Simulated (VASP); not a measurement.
# BiN (F-43m) in VASP: further runs

One crystal, BiN, is run at these levels: PBEsol; tasks: single point, relaxation of cell and atoms.

Everything below comes from runs of VASP 6.6.1. Logs are shortened: lines on timing, memory, paths and dates and some standing lists are left out, and cuts for length are marked.

## Step 1: The structure

The structure is cubic, space group F-43m (No. 216). Conventional cell: a = 5.481 Å, b = 5.481 Å, c = 5.481 Å, α = 90.00°, β = 90.00°, γ = 90.00°. Around Bi (site symmetry -43m) lie 4 N at 2.37 Å. N (site symmetry -43m) has 4 Bi at 2.37 Å as nearest neighbours.

The cell was built by a generator and needn't be a form met in nature.

## Step 2: Single point, PBEsol

File INCAR:

```
SYSTEM = BiN
ALGO = Normal ; EDIFF = 1E-6
ENCUT = 520 ; GGA = PS
ISIF = 2 ; ISMEAR = 0
LASPH = .True. ; LCHARG = .True.
LELF = .True. ; LREAL = .False.
LVHAR = .True. ; LWAVE = .False.
NBANDS = 17 ; NELM = 100
PREC = Accurate ; SIGMA = 0.1
```

File KPOINTS:

```
k-points
0
Gamma
  6 6 6
  0 0 0
```

File POSCAR:

```
BiN
1.0
    0.0000000000      2.7405055732      2.7405055732
    2.7405055732      0.0000000000      2.7405055732
    2.7405055732      2.7405055732      0.0000000000
Bi N
1 1
Direct
    0.0000000000      0.0000000000      0.0000000000
    0.7500000000      0.7500000000      0.7500000000
```

Potentials or basis: VASP PAW PBE potentials, release 64 (Bi_d, N).

On the command line:

```bash
cat potpaw_PBE.64/Bi_d/POTCAR potpaw_PBE.64/N/POTCAR > POTCAR
mpirun -np 1 vasp_std > vasp.out
```

OUTCAR:

```text
SYSTEM = BiN
   EDIFF = 1E-6
   ENCUT = 520
   GGA = PS
   ISIF = 2
   ISMEAR = 0
   LASPH = .True.
   LREAL = .False.
   NELM = 100
   PREC = Accurate

 ion  position               nearest neighbor table
   1  0.000  0.000  0.000-   2 2.37   2 2.37   2 2.37   2 2.37
   2  0.750  0.750  0.750-   1 2.37   1 2.37   1 2.37   1 2.37

  LATTYP: Found a face centered cubic cell.
 ALAT       =     5.4810111464

  Lattice vectors:

 A1 = (   0.0000000000,   2.7405055732,   2.7405055732)
 A2 = (   2.7405055732,   0.0000000000,   2.7405055732)
 A3 = (   2.7405055732,   2.7405055732,   0.0000000000)

Analysis of symmetry for initial positions (statically):
=====================================================================
 Subroutine PRICEL returns:
 Original cell was already a primitive cell.

 Routine SETGRP: Setting up the symmetry group for a
 face centered cubic supercell.

 Subroutine GETGRP returns: Found 24 space group operations
 (whereof 24 operations were pure point group operations)
 out of a pool of 48 trial point group operations.

The static configuration has the point symmetry T_d .

Analysis of symmetry for dynamics (positions and initial velocities):
=====================================================================
 Subroutine PRICEL returns:
 Original cell was already a primitive cell.

 Routine SETGRP: Setting up the symmetry group for a
 face centered cubic supercell.

 Subroutine GETGRP returns: Found 24 space group operations
 (whereof 24 operations were pure point group operations)
 out of a pool of 48 trial point group operations.

The dynamic configuration has the point symmetry T_d .

 Subroutine INISYM returns: Found 24 space group operations
 (whereof 24 operations are pure point group operations),
 and found     1 'primitive' translations

----------------------------------------------------------------------------------------

                                     Primitive cell

  volume of cell :      41.1644

  direct lattice vectors                    reciprocal lattice vectors
     0.000000000  2.740505573  2.740505573    -0.182448087  0.182448087  0.182448087
     2.740505573  0.000000000  2.740505573     0.182448087 -0.182448087  0.182448087
     2.740505573  2.740505573  0.000000000     0.182448087  0.182448087 -0.182448087

  length of vectors
     3.875660149  3.875660149  3.875660149     0.316009357  0.316009357  0.316009357

  position of ions in fractional coordinates (direct lattice)
     0.000000000  0.000000000  0.000000000
     0.750000000  0.750000000  0.750000000

  ion indices of the primitive-cell ions
   primitive index   ion index
                 1           1
                 2           2

----------------------------------------------------------------------------------------

 KPOINTS: k-points

Automatic generation of k-mesh.
 Grid dimensions read from file:
 generate k-points for:    6    6    6

 Generating k-lattice:

  Cartesian coordinates                     Fractional coordinates (reciprocal lattice)
    -0.030408015  0.030408015  0.030408015     0.166666667  0.000000000  0.000000000
     0.030408015 -0.030408015  0.030408015     0.000000000  0.166666667  0.000000000
     0.030408015  0.030408015 -0.030408015     0.000000000  0.000000000  0.166666667

  Length of vectors
     0.052668226  0.052668226  0.052668226

  Shift w.r.t. Gamma in fractional coordinates (k-lattice)
     0.000000000  0.000000000  0.000000000

 Subroutine IBZKPT returns following result:
 ===========================================

 Found     16 irreducible k-points:

 Following reciprocal coordinates:
            Coordinates               Weight
  0.000000  0.000000  0.000000      1.000000
  0.166667  0.000000  0.000000      8.000000
  0.333333  0.000000  0.000000      8.000000
  0.500000  0.000000  0.000000      4.000000
  0.166667  0.166667  0.000000      6.000000
  0.333333  0.166667  0.000000     24.000000
[... 8 lines left out ...]
 -0.333333  0.333333  0.166667     24.000000
 -0.333333  0.500000  0.166667     12.000000
   k-points           NKPTS =     16   k-points in BZ     NKDIM =     16   number of bands    NBANDS=     17
   number of dos      NEDOS =    301   number of ions     NIONS =      2
   total plane-waves  NPLWV =  27000
   dimension x,y,z NGX =    30 NGY =   30 NGZ =   30
   dimension x,y,z NGXF=    60 NGYF=   60 NGZF=   60
   ions per type =               1   1
   NGX,Y,Z   is equivalent  to a cutoff of  12.87, 12.87, 12.87 a.u.
   NGXF,Y,Z  is equivalent  to a cutoff of  25.74, 25.74, 25.74 a.u.
 SYSTEM =  BiN
   PREC   = accura    normal or accurate (medium, high low for compatibility)
   ISTART =      0    job   : 0-new  1-cont  2-samecut
   ICHARG =      2    charge: 1-file 2-atom 10-const
   ISPIN  =      1    spin polarized calculation?
   LNONCOLLINEAR =      F non collinear calculations
   LSORBIT =      F    spin-orbit coupling
   LASPH  =      T    aspherical Exc in radial PAW
   ENCUT  =  520.0 eV  38.22 Ry    6.18 a.u.   7.21  7.21  7.21*2*pi/ulx,y,z
   NELM   =    100;   NELMIN=  2; NELMDL= -5     # of ELM steps
   EDIFF  = 0.1E-05   stopping-criterion for ELM
   LREAL  =      F    real-space projection
   EDIFFG = 0.1E-04   stopping-criterion for IOM
   NSW    =      0    number of steps for IOM
   IBRION =     -1    ionic relax: 0-MD 1-quasi-New 2-CG
   NFREE  =      0    steps in history (QN), initial steepest desc. (CG)
   ISIF   =      2    stress and relaxation
   ISYM   =      2    0-nonsym 1-usesym 2-fastsym
   POTIM  = 0.5000    time-step for ionic-motion
   TEBEG  =    0.0;   TEEND  =   0.0 temperature during run
   PSTRESS=    0.0 pullay stress
   NELECT =      20.0000    total number of electrons
   NUPDOWN=      -1.0000    fix difference up-down
   EMIN   =  10.00;   EMAX   =-10.00  energy-range for DOS
   EFERMI =   0.00;   METHOD = LEGACY
   ISMEAR =     0;   SIGMA  =   0.10  broadening in eV -4-tet -1-fermi 0-gaus
   EFERMI_NEDOS =   21; number of points for ismear=-14 and -15
   IALGO  =     38    algorithm
   IMIX   =      4    mixing-type and parameters
     AMIX     =   0.40;   BMIX     =  1.00
     AMIX_MAG =   1.60;   BMIX_MAG =  1.00
  volume/ion in A,a.u.               =      20.58       138.90
  Fermi-wavevector in a.u.,A,eV,Ry     =   1.286997  2.432071 22.536157  1.656361
  Thomas-Fermi vector in A             =   2.419038
   LORBIT       =      0    0 simple, 1 ext, 2 COOP (PROOUT), +10 PAW based schemes
   GGA     = PS    functional components
   LHFCALC =     F    Hartree Fock is set to
   AEXX    =    0.0000 exact exchange contribution
   IVDW    =     0    specifies the selected vdW correction
   LEPSILON=     F    determine dielectric tensor
   LRPA    =     F    only Hartree local field effects (RPA)
 non-spin polarized calculation
 Gauss-broadening in eV      SIGMA  =   0.10
  energy-cutoff  :      520.00
  volume of cell :       41.16
 maximum number of plane-waves:      1125
 NGX is ok and might be reduce to    30
   NGX = 15   NGY = 15   NGZ = 15

 number of electron      19.9999996 magnetization

 Free energy of the ion-electron system (eV)
  ---------------------------------------------------
  ext. energy  EPLUGINS =         0.00000000
  ---------------------------------------------------
  free energy    TOTEN  =       -11.33067508 eV

  energy without entropy =      -11.32817650  energy(sigma->0) =      -11.32942579

 E-fermi :   6.6856     XC(G=0): -10.2295

 val. band max:        6.3395655656   @ k =  -0.3333   0.3333   0.1667
 cond. band min:       6.7332800211   @ k =  -0.3333   0.5000   0.1667
 fundamental gap:      0.3937144555
 Fermi energy:         6.6855718493

 k-point     1 :       0.0000    0.0000    0.0000
  band No.  band energies     occupation
      1     -16.4081      2.00000
      2     -16.4081      2.00000
      3     -16.4081      2.00000
      4     -16.3476      2.00000
      5     -16.3476      2.00000
      6      -9.5281      2.00000
[... 9 lines left out ...]
     16      17.4143      0.00000
     17      17.4143      0.00000

 k-point     2 :       0.1667    0.0000    0.0000
  band No.  band energies     occupation
      1     -16.4158      2.00000
      2     -16.3989      2.00000
      3     -16.3989      2.00000
      4     -16.3463      2.00000
      5     -16.3463      2.00000
      6      -9.2181      2.00000
[... 9 lines left out ...]
     16      16.6509      0.00000
     17      16.7720      0.00000

 k-point     3 :       0.3333    0.0000    0.0000
  band No.  band energies     occupation
      1     -16.4320      2.00000
      2     -16.3905      2.00000
      3     -16.3905      2.00000
      4     -16.3335      2.00000
      5     -16.3335      2.00000
      6      -8.4126      2.00000
[... 9 lines left out ...]
     16      16.7491      0.00000
     17      18.5253      0.00000

 k-point     4 :       0.5000    0.0000    0.0000
  band No.  band energies     occupation
      1     -16.4406      2.00000
      2     -16.3907      2.00000
      3     -16.3907      2.00000
      4     -16.3226      2.00000
      5     -16.3226      2.00000
      6      -7.8194      2.00000
[... 9 lines left out ...]
     16      17.3998      0.00000
     17      18.2378      0.00000

 k-point     5 :       0.1667    0.1667    0.0000
  band No.  band energies     occupation
      1     -16.4302      2.00000
      2     -16.3879      2.00000
      3     -16.3879      2.00000
      4     -16.3554      2.00000
      5     -16.3404      2.00000
      6      -9.1129      2.00000
[... 9 lines left out ...]
     16      18.5643      0.00000
     17      18.5643      0.00000

 k-point     6 :       0.3333    0.1667    0.0000
  band No.  band energies     occupation
      1     -16.4436      2.00000
      2     -16.3786      2.00000
      3     -16.3741      2.00000
      4     -16.3536      2.00000
      5     -16.3296      2.00000
      6      -8.4546      2.00000
[... 9 lines left out ...]
     16      18.3130      0.00000
     17      19.2414      0.00000

 k-point     7 :       0.5000    0.1667    0.0000
  band No.  band energies     occupation
      1     -16.4438      2.00000
      2     -16.3843      2.00000
      3     -16.3740      2.00000
      4     -16.3382      2.00000
      5     -16.3222      2.00000
      6      -7.6762      2.00000
[... 9 lines left out ...]
     16      17.9929      0.00000
     17      19.2101      0.00000

 k-point     8 :      -0.3333    0.1667    0.0000
  band No.  band energies     occupation
      1     -16.4362      2.00000
      2     -16.3871      2.00000
      3     -16.3758      2.00000
      4     -16.3377      2.00000
      5     -16.3303      2.00000
      6      -7.8977      2.00000
[... 9 lines left out ...]
     16      16.8483      0.00000
     17      19.5186      0.00000

 k-point     9 :      -0.1667    0.1667    0.0000
  band No.  band energies     occupation
      1     -16.4267      2.00000
      2     -16.3882      2.00000
      3     -16.3869      2.00000
      4     -16.3511      2.00000
      5     -16.3359      2.00000
      6      -8.7323      2.00000
[... 9 lines left out ...]
     16      16.0745      0.00000
     17      19.3940      0.00000

 k-point    10 :       0.3333    0.3333    0.0000
  band No.  band energies     occupation
      1     -16.4726      2.00000
      2     -16.3731      2.00000
      3     -16.3466      2.00000
      4     -16.3466      2.00000
      5     -16.3258      2.00000
      6      -7.9891      2.00000
[... 9 lines left out ...]
     16      20.1105      0.00000
     17      21.0897      0.00000

 k-point    11 :       0.5000    0.3333    0.0000
  band No.  band energies     occupation
      1     -16.4735      2.00000
      2     -16.3751      2.00000
      3     -16.3415      2.00000
      4     -16.3406      2.00000
      5     -16.3210      2.00000
      6      -7.2916      2.00000
[... 9 lines left out ...]
     16      19.5750      0.00000
     17      20.2633      0.00000

 k-point    12 :      -0.3333    0.3333    0.0000
  band No.  band energies     occupation
      1     -16.4499      2.00000
      2     -16.3739      2.00000
      3     -16.3471      2.00000
      4     -16.3469      2.00000
      5     -16.3355      2.00000
      6      -7.2399      2.00000
[... 9 lines left out ...]
     16      18.3248      0.00000
     17      19.7953      0.00000

 k-point    13 :       0.5000    0.5000    0.0000
  band No.  band energies     occupation
      1     -16.4933      2.00000
      2     -16.3828      2.00000
      3     -16.3256      2.00000
      4     -16.3256      2.00000
      5     -16.3185      2.00000
      6      -7.0108      2.00000
[... 9 lines left out ...]
     16      20.6297      0.00000
     17      21.2484      0.00000

 k-point    14 :       0.5000    0.3333    0.1667
  band No.  band energies     occupation
      1     -16.4505      2.00000
      2     -16.3778      2.00000
      3     -16.3600      2.00000
      4     -16.3460      2.00000
      5     -16.3273      2.00000
      6      -7.7467      2.00000
[... 9 lines left out ...]
     16      18.1200      0.00000
     17      20.1360      0.00000

 k-point    15 :      -0.3333    0.3333    0.1667
  band No.  band energies     occupation
      1     -16.4461      2.00000
      2     -16.3811      2.00000
      3     -16.3567      2.00000
      4     -16.3412      2.00000
      5     -16.3280      2.00000
      6      -7.2391      2.00000
[... 9 lines left out ...]
     16      18.5546      0.00000
     17      20.0217      0.00000

 k-point    16 :      -0.3333    0.5000    0.1667
  band No.  band energies     occupation
      1     -16.4646      2.00000
      2     -16.3723      2.00000
      3     -16.3568      2.00000
      4     -16.3297      2.00000
      5     -16.3242      2.00000
      6      -6.9780      2.00000
[... 9 lines left out ...]
     16      18.4455      0.00000
     17      20.1435      0.00000

------------------------ aborting loop because EDIFF is reached ----------------------------------------

  FORCE on cell =-STRESS in cart. coord.  units (eV):
  Direction    XX          YY          ZZ          XY          YZ          ZX
  --------------------------------------------------------------------------------------
  -------------------------------------------------------------------------------------
  Total        0.0344883      0.0344883      0.0344883      0.0000000      0.0000000     -0.0000000
  in kB        1.3423342      1.3423342      1.3423342      0.0000000      0.0000000     -0.0000000
  external PRESSURE =       1.3423342 kB  Pullay stress =       0.0000000 kB

 VOLUME and BASIS-vectors are now :
 -----------------------------------------------------------------------------
  energy-cutoff  :      520.00
  volume of cell :       41.16
      direct lattice vectors                 reciprocal lattice vectors
     0.000000000  2.740505573  2.740505573    -0.182448087  0.182448087  0.182448087
     2.740505573  0.000000000  2.740505573     0.182448087 -0.182448087  0.182448087
     2.740505573  2.740505573  0.000000000     0.182448087  0.182448087 -0.182448087

 POSITION                                       TOTAL-FORCE (eV/Angst)
 -----------------------------------------------------------------------------------
      0.00000      0.00000      0.00000        -0.000000     -0.000000     -0.000000
      4.11076      4.11076      4.11076         0.000000      0.000000      0.000000
 -----------------------------------------------------------------------------------
    total drift:                                0.000000      0.000000      0.000000

  FREE ENERGIE OF THE ION-ELECTRON SYSTEM (eV)
  ---------------------------------------------------
  free  energy   TOTEN  =       -11.3306750815 eV

  energy  without entropy=      -11.3281764997  energy(sigma->0) =      -11.32942579
```

It took 7.3 s on 1 thread of Intel Xeon 6975P-C (Granite Rapids), shared host; peak memory 0.17 GiB.

Results:

- Free energy: -11.3307 eV
- Pressure: 0.1 GPa
- Band gap on the k mesh: none (metal or under the smearing width)

Caveat: the PAW data sets were made with another functional, which shifts forces and pressure a little; spin-orbit coupling is left out, which moves the levels of the heavy elements.

## Step 3: Relaxation of cell and atoms, PBEsol

This run uses another cell than the first one, of 16.84 Å³/atom, 0.818 times its volume.

File INCAR:

```
SYSTEM = BiN
ALGO = Normal
EDIFF = 1E-6
EDIFFG = -0.05
ENCUT = 600
GGA = PS
IBRION = 2
ISIF = 3
ISMEAR = 0
LASPH = .True.
LCHARG = .False.
LREAL = .False.
LWAVE = .False.
NELM = 80
NSW = 100
PREC = Accurate
SIGMA = 0.1
```

KPOINTS is that of step 2.

File POSCAR:

```
BiN
1.0
    0.0000000000      2.5634400000      2.5634400000
    2.5634400000      0.0000000000      2.5634400000
    2.5634400000      2.5634400000      0.0000000000
Bi N
1 1
Direct
    0.0000000000      0.0000000000      0.0000000000
    0.7500000000      0.7500000000      0.7500000000
```

Potentials or basis: VASP PAW PBE potentials, release 64 (Bi_d, N).

On the command line:

```bash
cat potpaw_PBE.64/Bi_d/POTCAR potpaw_PBE.64/N/POTCAR > POTCAR
mpirun -np 1 vasp_std > vasp.out
```

Run time: 19 s. Hardware: 1 thread of Intel Xeon 6975P-C (Granite Rapids), shared host; peak memory 0.17 GiB.

It converged, with:

- Free energy: -11.3264 eV
- Relaxed volume: 20.63 Å³/atom
- Relaxed cell: a = 3.879 Å, b = 3.879 Å, c = 3.879 Å, α = 60.00°, β = 60.00°, γ = 60.00°
- Space group after relaxing (to 0.05 Å): F-43m (No. 216)
- Energy gained by relaxing: 281.2 meV/atom
- Ionic steps: 4
- Pressure after relaxing: -0.2 GPa
- Band gap on the k mesh: none (metal or under the smearing width)

The path:
| step | energy change (eV) | largest force (eV/Å) | pressure (GPa) | volume (Å³) |
| --- | --- | --- | --- | --- |
| 1 | 0.0000 | 0.0000 | 28.32 | 33.69 |
| 2 | -0.1398 | 0.0000 | -12.43 | 50.39 |
| 3 | -0.5621 | 0.0000 | -0.52 | 41.44 |
| 4 | -0.5624 | 0.0000 | -0.15 | 41.26 |

Final structure:
```cif
data_structure
_symmetry_space_group_name_H-M 'P 1'
_symmetry_Int_Tables_number 1
_cell_length_a 3.8786
_cell_length_b 3.8786
_cell_length_c 3.8786
_cell_angle_alpha 60.000
_cell_angle_beta 60.000
_cell_angle_gamma 60.000
_cell_volume 41.26
loop_
_atom_site_label
_atom_site_type_symbol
_atom_site_fract_x
_atom_site_fract_y
_atom_site_fract_z
_atom_site_occupancy
Bi1 Bi 0.00000 0.00000 0.00000 1
N1 N 0.75000 0.75000 0.75000 1
```

Levels at points of the mesh, in eV from the Fermi level:
```
           k point  band 7  band 8  band 9  band 10  band 11  band 12  band 13  band 14
(0.00, 0.00, 0.00)   -7.18   -2.27   -2.27    -2.27     2.88     2.88     2.88     6.10
(0.50, 0.00, 0.00)  -10.37   -3.13   -3.12    -3.12     2.79     3.61     3.61     7.32
(0.50, 0.50, 0.00)  -11.03   -4.37   -4.37    -1.04    -0.49     5.45     5.45     5.65
```

Caveat: the volume moved by over 15 % at a fixed basis, so the end points are rough; the PAW data sets were made with another functional, which shifts forces and pressure a little; spin-orbit coupling is left out, which moves the levels of the heavy elements; the relaxation stopped at a loose force limit of 0.05 eV/Å, so its end isn't a converged minimum.
